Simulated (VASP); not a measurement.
VASP runs on In$_{2}$O$_{3}$ (space group Ia-3) share one base input (PBEsol GGA, plane waves, VASP's PBE PAW potentials (set 64)) and change the settings named in each case.

**KPOINTS**
```
Regular mesh
0
gamma
 3 3 3
```

File POSCAR:
```
In2O3
1
   -5.1197080000     5.1197080000     5.1197080000
    5.1197080000    -5.1197080000     5.1197080000
    5.1197080000     5.1197080000    -5.1197080000
In O
16 24
Direct
  0.5000000000   0.5000000000   0.5000000000
  0.5000000000   0.0000000000   0.0000000000
  0.0000000000   0.0000000000   0.5000000000
  0.0000000000   0.5000000000   0.0000000000
  0.2500000000   0.7165000000   0.4665000000
  0.7500000000   0.7835000000   0.0335000000
  0.4665000000   0.2500000000   0.7165000000
  0.0335000000   0.7500000000   0.7835000000
  0.7165000000   0.4665000000   0.2500000000
  0.7835000000   0.0335000000   0.7500000000
  0.7500000000   0.2835000000   0.5335000000
  0.2500000000   0.2165000000   0.9665000000
  0.5335000000   0.7500000000   0.2835000000
  0.9665000000   0.2500000000   0.2165000000
  0.2835000000   0.5335000000   0.7500000000
  0.2165000000   0.9665000000   0.2500000000
  0.5361000000   0.7737000000   0.5434000000
  0.7303000000   0.9927000000   0.9566000000
  0.7697000000   0.7263000000   0.2624000000
  0.9639000000   0.5073000000   0.2376000000
  0.5434000000   0.5361000000   0.7737000000
  0.9566000000   0.7303000000   0.9927000000
  0.2624000000   0.7697000000   0.7263000000
  0.2376000000   0.9639000000   0.5073000000
  0.7737000000   0.5434000000   0.5361000000
  0.9927000000   0.9566000000   0.7303000000
  0.7263000000   0.2624000000   0.7697000000
  0.5073000000   0.2376000000   0.9639000000
  0.4639000000   0.2263000000   0.4566000000
  0.2697000000   0.0073000000   0.0434000000
  0.2303000000   0.2737000000   0.7376000000
  0.0361000000   0.4927000000   0.7624000000
  0.4566000000   0.4639000000   0.2263000000
  0.0434000000   0.2697000000   0.0073000000
  0.7376000000   0.2303000000   0.2737000000
  0.7624000000   0.0361000000   0.4927000000
  0.2263000000   0.4566000000   0.4639000000
  0.0073000000   0.0434000000   0.2697000000
  0.2737000000   0.7376000000   0.2303000000
  0.4927000000   0.7624000000   0.0361000000
```

### INCAR
```
SYSTEM = In2O3
LWAVE = F
ENCUT = 400
ALGO = Normal
LASPH = T
ISMEAR = 1   ! Methfessel-Paxton
PREC = Accurate
NELM = 100
LMAXMIX = 4
GGA = PS   ! PBEsol
EDIFF = 1E-6   ! SCF stop (eV)
ISIF = 2   ! forces and stress, cell fixed
LCHARG = F
SIGMA = 0.272   ! width (eV)
LREAL = Auto   ! projection in real space or not
```

POTCAR, in this order: In_d O (PBE.64 set). Program: vasp_std.

```csv
change,E(σ→0) (eV/atom),pressure (GPa),largest force (eV/Å),−TS (eV)
base run,-5.9681,-7.55,0.285,0.2021
"EDIFF = 1E-09, ENCUT = 560, KPOINTS 5×5×5 Γ-centred mesh",-5.9595,?,0.281,?
"EDIFF = 1E-03, ENCUT = 320, GGA removed, ISMEAR = 0, SIGMA = 0.2, KPOINTS 6×6×6 Γ-centred mesh, POTCAR In_d O (LDA.64 set)",-6.4271,-31.54,0.300,-0.0001
"ENCUT = 200, ISMEAR = -1, KPOINTS 2×2×2 Γ-centred mesh",-6.1394,-158.65,0.705,-0.3912
"ENCUT = 240, SIGMA = 0.136",-6.1654,-87.04,0.241,0.0591
"ENCUT = 240, GGA removed, ISMEAR = -1, SIGMA = 0.5, KPOINTS 6×6×6 Γ-centred mesh shifted by (0.5, 0.5, 0.5), POTCAR In_d O (LDA.64 set)",-6.5713,-89.89,0.281,-2.3164
"ENCUT = 200, GGA removed, ISMEAR = -1, SIGMA = 0.5, KPOINTS 8×8×8 Γ-centred mesh shifted by (0.5, 0.5, 0.5), POTCAR In_d O (LDA.64 set)",-6.5454,-161.98,0.646,-2.3160
```

Q: What belongs in the gaps?

A: 
- EDIFF = 1E-09, ENCUT = 560, KPOINTS 5×5×5 Γ-centred mesh, pressure (GPa): -3.01
- EDIFF = 1E-09, ENCUT = 560, KPOINTS 5×5×5 Γ-centred mesh, −TS (eV): 0.2018

Energies of different potentials or functionals have different zeros.  Unless said otherwise, spin-orbit coupling is left out, though it shifts the bands of the heavy elements here. The pressures at 400 eV and below carry a Pulay error from the small basis, which makes up nearly all of those at 200 and 240 eV: they say nothing of the real stress in the crystal.

Left out are runs that ran out of time, are held back, or changed the cell or the kind of run, fixed moments of cells without a moment, rows past the twelfth, gaps on odd meshes, pressures of charged cells and columns that move by less than the noise.

The structure was generated: In2O3 was put into an ordered model structure, a phase also known from measurement. The cell was not relaxed at this level, forces remain on its atoms, its lattice was scaled by up to 2.5 %.
